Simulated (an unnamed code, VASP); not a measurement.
# Cross-check of Al5GaP6 between VASP and the unnamed code, part 2 of 2

Aim: how closely do two programs agree when they are given the same cell, functional and k mesh? The cell is taken from a series of runs on this material, whose earlier steps may have relaxed, scaled, displaced or heated it; both programs get it as it stands.

VASP 6.6.1 and the unnamed code.

So far: Starting point; VASP: G0W0 gap, PBEsol.

## Step 3: unnamed code: G0W0 gap, PBEsol

Level of this step: the unnamed code beside VASP: G0W0 on Kohn-Sham DFT, plane waves, PBEsol (unnamed code).

The unnamed code runs on its PAW soft_1 files.

The same cell, functional and mesh now go to the unnamed code, which takes its cutoff from its data sets.

The input, input.yaml:

```yaml
crystal:
  lattice:
    - [3.8672889791, 0.0, 0.0]
    - [0.0, 3.8672899661, 0.0]
    - [0.0, 0.0, 16.3767280528]
  atoms:
    - { symbol: Ga, position: [0.0, 0.0, 0.0416550685] }
    - { symbol: P, position: [0.5, 0.0, 0.1246130322] }
    - { symbol: Al, position: [0.5, 0.5, 0.2077686445] }
    - { symbol: P, position: [0.0, 0.5, 0.2911913657] }
    - { symbol: Al, position: [0.0, 0.0, 0.3746771601] }
    - { symbol: P, position: [0.5, 0.0, 0.4581695879] }
    - { symbol: Al, position: [0.5, 0.5, 0.5416552581] }
    - { symbol: P, position: [0.0, 0.5, 0.625140945] }
    - { symbol: Al, position: [0.0, 0.0, 0.7086332974] }
    - { symbol: P, position: [0.5, 0.0, 0.7921190577] }
    - { symbol: Al, position: [0.5, 0.5, 0.875541765] }
    - { symbol: P, position: [0.0, 0.5, 0.9586972305] }
kpoints:
  mp_grid: { grid: [4, 4, 2] }
hamiltonian:
  xc: pbesol
  pseudopotentials: { kind: paw, paw: { folder: soft_1 }, xc_functional: pbe }
scf:
  occupations: { method: fixed }
gw:
  n_empty_bands: 258
  ecut_chi: 60
  qp_bands: [v4, c4]
  qp_kpoints: band_edges
  screening: { model: contour_deformation }
```

The run is started by

```sh
dft run input.yaml --threads 3 --pin off --max-ram 92160MiB --backend cuda --events-out ev --progress --plain --runs-dir out --devices 1 --max-vram 13GiB
```

Numbers of over 12 decimals in the logs are rounded to 6 here.

What it wrote:

```text
Warning: the atoms were moved onto the symmetric positions of the space group found under crystal.symmetry.tolerance 1.0e-5 (fractional; no operation is sought that the atoms, as they stand in a round, miss by more than twice it, and no atom is moved by as much as it), and the run uses the moved positions. Before a round's move an operation carried an atom to 4.34e-6 Å from where it should land, the largest such dist [...]
GPUs: using 1 of 1 available (devices: 1).
Engine: dft, x86_64-unknown-linux-gnu
Pseudopotentials: kind: paw
Pseudopotential: Ga, paw, valence charge 13, recommended cutoff 420 eV (normal), soft_1/Ga.paw
Pseudopotential: P, paw, valence charge 5, recommended cutoff 420 eV (normal), soft_1/P.paw
Pseudopotential: Al, paw, valence charge 3, recommended cutoff 420 eV (normal), soft_1/Al.paw
Functional definition: PBEsol
  exchange = pbesol_x
  correlation = pbesol_c
device memory: the entry about to start is reckoned to put 2.7 GiB on a device that reports 65.1 GiB free (of which the cap on the GPU budget leaves the run 13.0 GiB)
GPU FFT provider: cuFFT
GPU libraries: cuBLAS 13.8.2, cuFFT 12.4.0, cuSOLVER 12.3.4
Crystal: 12 atoms, lattice volume = 244.929 Å³
Basis set: ecut = 420 eV, 4831 PW (Γ)
Bands: 41, of which v1, the nominal top of the filled ones, is band 29 counted from 1 (28 counted from 0)
Symmetry: 8 space group operations
Space group: P-4m2 (ITA 115), of the structure as read, at distance tolerance 6.3e-5 Å
k-points: 12 of 32
Non-local potential: Ga, projectors of the file, l = 0: 2, l = 1: 2, l = 2: 3, l = 3: 1
Non-local potential: P, projectors of the file, l = 0: 2, l = 1: 2, l = 2: 1
Non-local potential: Al, projectors of the file, l = 0: 2, l = 1: 2, l = 2: 1
PAW form: soft (Blöchl's): semilocal exchange-correlation on the pseudo side does not see the compensation charge
PAW frozen core: Ga, regenerated for the run's functional, and the local potential with it (the file was generated under x = pbe(κ = 0.804, μ = 0.219515), c = pbe(β = 0.066725))
[...]
device memory: the entry about to start is reckoned to put 3.7 GiB (of the 3.8 GiB reckoned in all, the device holds 0.1 GiB already) on a device that reports 58.2 GiB free (of which the cap on the GPU budget leaves the run 13.0 GiB)
NSCF: frozen V_eff on 12 k-points
the band table was solved once the SCF had ended and its energy, with any forces and stress, was formed, with the checks that follow a solve (2322 applications of the Hamiltonian). They found nothing against the state; the energy, forces and stress were not computed again (output.eigenvalues in the input reference)
device memory: the entry about to start is reckoned to put 5.4 GiB on a device that reports 58.2 GiB free (of which the cap on the GPU budget leaves the run 13.0 GiB)
NSCF: frozen V_eff on 12 k-points
G₀W₀ screening: q 1/12
[... further progress lines ...]
SCF converged after 9 iterations
Free energy (F): -10812.515150 eV
Harris-Foulkes:  -10812.515150 eV  (|F-HF|=6.13e-10)
Internal energy: -10812.515150 eV  (E = F + TS)
E sigma→0 (E₀):  -10812.515150 eV
Fermi energy:    5.294441 eV
--- Per-component energies (eV) ---
  E_band       = -53.906925
  E_kinetic    = 640.201048
  E_local      = -3485.320495  (includes V_loc(G=0)·N_el)
  E_nonlocal   = 154.871137
  E_hartree    = 1839.288289
  E_xc         = -683.557975
  E_vxc        = -570.071792  (∫ρ·V_xc dr)
  E_paw        = -7496.389603  (= ΣΔE_a)
  E_vpaw       = -472.164491  (= ΣTr[D̂ρ^β])
  E_aug_tail   = -0.000225  (compensation charges beyond the density's cutoff)
  E_ewald      = -1782.842579
  E_core_change = 1.235251  (= ΣΔE_core)
  E_smearing   = -0.000000  (= −TS)
  E_closure    = -0.000000  (closes the sum)
  Σ components = -10812.515150   (vs F -10812.515150, Δ=0.00e0)
--- Band table (eV; the first three rows and the last of 12) ---
  k-point 0: bands = [... 25 lower, 4.5373, 5.2835, 5.2944, 5.2944, 6.7213, 7.1691, 7.4023, 7.5076, ... 8 higher]
  k-point 1: bands = [... 25 lower, 4.9573, 4.9573, 5.1158, 5.1158, 6.7899, 6.9752, 7.5400, 7.7377, ... 8 higher]
  k-point 2: bands = [... 25 lower, 4.6339, 4.7158, 4.7545, 5.1272, 7.5283, 7.9709, 8.1572, 8.3049, ... 8 higher]
  k-point 11: bands = [... 25 lower, 2.8282, 2.8285, 2.8700, 2.8700, 7.1666, 7.1666, 7.3596, 7.3596, ... 8 higher]
--- G₀W₀: contour deformation, 6 samples at zero and on the imaginary axis and 1 off it, 32 q-points, 258 empty bands' worth ---
  eigenvalues of the whole cell's RPA ε∞ on this k-mesh (on a slab, of 1 + 4πα/V) = 8.3195, 10.1490, 10.1490; static W/v taken at q = 0 is 0.093846
  gw.qp_kpoints: band_edges: 7 of 12 stored k-points solved, in 1 pass; an edge of the gap read off the rows below is read off those points alone
    valence top: of the k-points left out ik 4 came nearest to being solved in a further pass, in band 27 (counted from 1, as in the quasiparticle table): it holds the edge there only if its correction is more favourable than any solved in that band by at least 0.869 eV; those differ by 0.198 eV
    conduction bottom: of the k-points left out ik 9 came nearest to being solved in a further pass, in band 30 (counted from 1, as in the quasiparticle table): it holds the edge there only if its correction is more favourable than any solved in that band by at least 0.960 eV; those differ by 0.292 eV
    ik  band        ε_KS         Σx   Σc(E_QP)       V_xc       Z   E_QP_lin       E_QP  E_QP is
     0    26      4.5373   -15.7860     1.9718   -13.5115  0.7590     4.2334     4.2345  root
     0    27      5.2835   -15.7955     1.5672   -14.0115  0.7674     5.0663     5.0667  root
     0    28      5.2944   -16.1146     1.7482   -14.1233  0.7654     5.0507     5.0513  root
     0    29      5.2944   -16.1146     1.7482   -14.1233  0.7654     5.0507     5.0513  root
     0    30      6.7213    -5.4581    -3.6152    -9.4180  0.7895     7.0671     7.0659  root
     0    31      7.1691    -6.2893    -3.6815   -10.4315  0.7857     7.6320     7.6298  root
     0    32      7.4023    -6.1864    -3.7112   -10.3091  0.7865     7.8157     7.8138  root
     0    33      7.5076    -6.3397    -3.7360   -10.5614  0.7850     7.9959     7.9933  root
     1    26      4.9573   -15.7218     1.8468   -13.6038  0.7625     4.6853     4.6861  root
     1    27      4.9573   -15.7218     1.8468   -13.6038  0.7625     4.6853     4.6861  root
     1    28      5.1158   -16.1038     1.7772   -14.0739  0.7643     4.8624     4.8631  root
     1    29      5.1158   -16.1038     1.7772   -14.0739  0.7643     4.8624     4.8631  root
     1    30      6.7899    -5.4696    -3.6307    -9.4737  0.7883     7.1647     7.1633  root
     1    31      6.9752    -5.8484    -3.6479    -9.8541  0.7890     7.3343     7.3330  root
     1    32      7.5400    -6.9785    -3.7384   -11.2464  0.7841     8.0725     8.0695  root
     1    33      7.7377    -5.9110    -3.7992   -10.1879  0.7846     8.2180     8.2154  root
     2    26      4.6339   -15.9476     1.9717   -13.6819  0.7596     4.3388     4.3398  root
     2    27      4.7158   -15.7120     1.7619   -13.6913  0.7628     4.4564     4.4571  root
     2    28      4.7545   -15.8003     1.7485   -13.7947  0.7632     4.4967     4.4974  root
     2    29      5.1272   -16.1734     1.8262   -14.0947  0.7636     4.8742     4.8748  root
     2    30      7.5283    -5.9885    -3.7692   -10.1934  0.7855     7.9662     7.9641  root
     2    31      7.9709    -7.4448    -3.7921   -11.8128  0.7810     8.5506     8.5468  root
     2    32      8.1572    -6.0358    -3.9124   -10.4202  0.7807     8.6320     8.6292  root
     2    33      8.3049    -6.7206    -3.8986   -11.1338  0.7797     8.8228     8.8196  root
[...]
11    26      2.8282   -15.2162     2.3984   -12.4468  0.7418     2.4547     2.4572  root
    11    27      2.8285   -15.4286     2.4914   -12.5223  0.7402     2.4104     2.4136  root
    11    28      2.8700   -15.1727     2.4055   -12.3688  0.7418     2.4688     2.4716  root
    11    29      2.8700   -15.1727     2.4055   -12.3688  0.7418     2.4688     2.4716  root
    11    30      7.1666    -5.7234    -3.5542    -9.6358  0.7876     7.5261     7.5248  root
    11    31      7.1666    -5.7234    -3.5542    -9.6358  0.7876     7.5261     7.5248  root
    11    32      7.3596    -6.0815    -3.5769   -10.0071  0.7881     7.7095     7.7083  root
    11    33      7.3596    -6.0815    -3.5769   -10.0071  0.7881     7.7095     7.7083  root
```

Elapsed: 21 s, on 1 × NVIDIA H100 80GB HBM3 (shared by up to 6 runs) with 3 threads of AMD EPYC 7R13 (Zen 3), shared host; peak memory 1.5 GiB.

## Step 4: Differences

Known differences besides the potentials themselves: fixed occupations in the unnamed code, narrow Gaussian smearing in VASP; the cutoff is 420 eV in the unnamed code and 430 eV in VASP; the unnamed code makes its cores anew for this functional, VASP keeps those of its PBE data sets; VASP leaves aspherical gradient terms in its spheres out (LASPH is not set), the unnamed code keeps them; the unnamed code integrates over frequency by contour deformation, VASP on a grid of NOMEGA points; the unnamed code's G0W0 levels solve the quasiparticle equation, VASP's are linearised. Total energies have different zeros and are not compared.

The two programs side by side:

```csv
quantity,unnamed code,VASP,difference
G0W0 gap on the mesh (eV),1.99,1.96,+0.03
Kohn-Sham gap under it (eV),1.43,1.43,0.00
```

## Step 5: What came out

| Quantity | Value |
| --- | --- |
| difference in G0W0 gap on the mesh (G0W0 gap, PBEsol) | 0.025 eV |

The difference in G0W0 gap on the mesh is 0.025 eV (G0W0 gap, PBEsol). How closely two codes agree says nothing of how well the functional describes the real material.

[Lines on the potential files, build, host, timing and source positions are cut from VASP's logs without a mark.]

[Logs are printed without paths, hosts, clocks, repeated set-up lines and the standing remarks that a program may print on its own settings, such as how far it seeks lower states.]

[Hosts, paths, dates, database ids (printed as entryN), source tags and the programs' standing remarks are cut or masked in the printed files.]

[VASP runs that did not converge can be left out without a line of their own.]
